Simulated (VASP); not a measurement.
All values below come from PBEsol GGA, VASP's PBE PAW potentials (set 64) (plane waves; VASP).

VASP ran on this input.

POSCAR:
```
CaB6
1
    4.1264102205    -0.0000000000     0.0000000000
   -0.0000000000     4.1264102205     0.0000000000
   -0.0000000000    -0.0000000000     4.1264102205
Ca B
1 6
Direct
  0.0000000000   0.0000000000   0.0000000000
  0.7990154121   0.5000000000   0.5000000000
  0.5000000000   0.2009845879   0.5000000000
  0.5000000000   0.7990154121   0.5000000000
  0.2009845879   0.5000000000   0.5000000000
  0.5000000000   0.5000000000   0.7990154121
  0.5000000000   0.5000000000   0.2009845879
```

**KPOINTS**
```
Regular mesh
0
gamma
  5 5 5
0 0 0
```

**INCAR**
```
! general
SYSTEM = CaB6
PREC   = Accurate
ENCUT  = 520
LREAL  = .FALSE.
LASPH  = .TRUE.

! electronic loop
EDIFF  = 1E-6
NELM   = 100
ALGO   = Normal

! smearing
ISMEAR = 0
SIGMA  = 0.05

! functional
GGA    = PS

! ions
IBRION = 2
NSW    = 60
ISIF   = 3
EDIFFG = -0.02

! output
LWAVE  = .FALSE.
LCHARG = .FALSE.
```

POTCAR, in this order: Ca_sv B (PBE.64 set). Program: vasp_std.

Output of the run:

### OUTCAR
```
 ion  position               nearest neighbor table
   1  0.000  0.000  0.000-
   2  0.799  0.500  0.500-   5 1.66   4 1.74   3 1.74   6 1.74   7 1.74
   3  0.500  0.201  0.500-   4 1.66   2 1.74   5 1.74   6 1.74   7 1.74
   4  0.500  0.799  0.500-   3 1.66   2 1.74   5 1.74   6 1.74   7 1.74
   5  0.201  0.500  0.500-   2 1.66   3 1.74   4 1.74   6 1.74   7 1.74
   6  0.500  0.500  0.799-   7 1.66   3 1.74   4 1.74   5 1.74   2 1.74
   7  0.500  0.500  0.201-   6 1.66   3 1.74   4 1.74   5 1.74   2 1.74
  LATTYP: Found a simple cubic cell.
 ALAT       =     4.1264102205
 Subroutine PRICEL returns:
 Original cell was already a primitive cell.
 Subroutine GETGRP returns: Found 48 space group operations
The static configuration has the point symmetry O_h .
The dynamic configuration has the point symmetry O_h .
 Subroutine INISYM returns: Found 48 space group operations
 Subroutine IBZKPT returns following result:
 Found     10 irreducible k-points:

 Following reciprocal coordinates:
            Coordinates               Weight
  0.000000  0.000000  0.000000      1.000000
  0.200000  0.000000  0.000000      6.000000
  0.400000  0.000000  0.000000      6.000000
  0.200000  0.200000  0.000000     12.000000
...
```

File OSZICAR:
```
       N       E                     dE             d eps       ncg     rms          rms(c)
DAV:   1     0.164746823692E+03    0.16475E+03   -0.13689E+04   360   0.147E+03
DAV:   2    -0.460166340930E+02   -0.21076E+03   -0.20719E+03   498   0.335E+02
DAV:   3    -0.519138626247E+02   -0.58972E+01   -0.58566E+01   488   0.598E+01
DAV:   4    -0.521552473529E+02   -0.24138E+00   -0.24118E+00   630   0.857E+00
DAV:   5    -0.521567295176E+02   -0.14822E-02   -0.14784E-02   488   0.763E-01    0.102E+01
DAV:   6    -0.478600943850E+02    0.42966E+01   -0.73702E+00   466   0.149E+01    0.522E+00
DAV:   7    -0.471145628043E+02    0.74553E+00   -0.49866E+00   504   0.105E+01    0.148E+00
DAV:   8    -0.471308017455E+02   -0.16239E-01   -0.10060E+00   514   0.585E+00    0.939E-01
DAV:   9    -0.470951629336E+02    0.35639E-01   -0.14727E-01   480   0.187E+00    0.183E-01
DAV:  10    -0.470956462150E+02   -0.48328E-03   -0.17666E-02   622   0.650E-01    0.121E-01
DAV:  11    -0.470956031241E+02    0.43091E-04   -0.95358E-04   522   0.208E-01    0.506E-02
DAV:  12    -0.470956139874E+02   -0.10863E-04   -0.41333E-05   430   0.558E-02    0.184E-02
DAV:  13    -0.470956121572E+02    0.18302E-05   -0.24472E-05   562   0.299E-02    0.133E-03
DAV:  14    -0.470956123437E+02   -0.18650E-06   -0.12499E-06   374   0.803E-03
   1 F= -.47095612E+02 E0= -.47094624E+02  d E =-.470956E+02
```

OUTCAR:
```
------------------------ aborting loop because EDIFF is reached ----------------------------------------
  FORCE on cell =-STRESS in cart. coord.  units (eV):
  Direction    XX          YY          ZZ          XY          YZ          ZX
  --------------------------------------------------------------------------------------
  Total        0.0308177      0.0308177      0.0308177     -0.0000000      0.0000000      0.0000000
  in kB        0.7027382      0.7027382      0.7027382     -0.0000000      0.0000000      0.0000000
  external PRESSURE =       0.7027382 kB  Pullay stress =       0.0000000 kB
  volume of cell :       70.26
      direct lattice vectors                 reciprocal lattice vectors
     4.126410221  0.000000000  0.000000000     0.242341393  0.000000000  0.000000000
     0.000000000  4.126410221  0.000000000     0.000000000  0.242341393  0.000000000
     0.000000000  0.000000000  4.126410221     0.000000000  0.000000000  0.242341393
 POSITION                                       TOTAL-FORCE (eV/Angst)
 -----------------------------------------------------------------------------------
      0.00000      0.00000      0.00000         0.000000     -0.000000      0.000000
      3.29707      2.06321      2.06321        -0.005135     -0.000000     -0.000000
      2.06321      0.82934      2.06321         0.000000      0.005135      0.000000
      2.06321      3.29707      2.06321         0.000000     -0.005135     -0.000000
      0.82934      2.06321      2.06321         0.005135      0.000000      0.000000
      2.06321      2.06321      3.29707         0.000000      0.000000     -0.005135
      2.06321      2.06321      0.82934         0.000000     -0.000000      0.005135
 -----------------------------------------------------------------------------------
    total drift:                                0.000000     -0.000000     -0.000000
  FREE ENERGIE OF THE ION-ELECTRON SYSTEM (eV)
  ---------------------------------------------------
  free  energy   TOTEN  =       -47.0956123437 eV

  energy  without entropy=      -47.0936365567  energy(sigma->0) =      -47.09462445

 reached required accuracy - stopping structural energy minimisation
```
(Selected blocks of OUTCAR.)

**OUTCAR**
```
 val. band max:        4.6469404659   @ k =   0.4000   0.0000   0.0000

 cond. band min:       4.7030906409   @ k =   0.4000   0.0000   0.0000


 Fermi energy:         4.6750155537

 k-point     1 :       0.0000    0.0000    0.0000
  band No.  band energies     occupation
      1     -36.1306      2.00000
      2     -17.2036      2.00000
      3     -17.2036      2.00000
      4     -17.2036      2.00000
      5      -9.8518      2.00000
      6      -2.3052      2.00000
      7      -1.9547      2.00000
      8      -1.9547      2.00000
      9      -1.9547      2.00000
     10      -0.6534      2.00000
     11      -0.6534      2.00000
     12       4.3457      2.00000
     13       4.3457      2.00000
     14       4.3457      2.00000
     15       7.4537      0.00000
     16       7.4537      0.00000
     17       7.4537      0.00000
     18       8.0578      0.00000

 k-point     2 :       0.2000    0.0000    0.0000
  band No.  band energies     occupation
      1     -36.1297      2.00000
      2     -17.2269      2.00000
      3     -17.2010      2.00000
      4     -17.2010      2.00000
      5      -9.7248      2.00000
      6      -3.6200      2.00000
      7      -1.8310      2.00000
      8      -1.8310      2.00000
      9      -1.6911      2.00000
     10      -0.5249      2.00000
     11       0.8211      2.00000
     12       3.4247      2.00000
     13       3.4247      2.00000
     14       4.4702      2.00000
     15       5.8373      0.00000
     16       8.2208      0.00000
     17       8.2208      0.00000
     18       8.3296      0.00000

 k-point     3 :       0.4000    0.0000    0.0000
  band No.  band energies     occupation
      1     -36.1282      2.00000
      2     -17.2641      2.00000
      3     -17.1967      2.00000
      4     -17.1967      2.00000
      5      -9.4905      2.00000
      6      -4.6992      2.00000
      7      -1.5921      2.00000
      8      -1.5921      2.00000
      9      -1.5302      2.00000
...
```

The compound is CaB6 in the cab6 structure. It was relaxed first. The start is the result of an earlier pass. The band edges printed are those on the 5×5×5 mesh, which misses X (0.5, 0, 0), where the valence and conduction bands of CaB6 come closest or overlap. Their small separation is therefore not the band gap at this level.
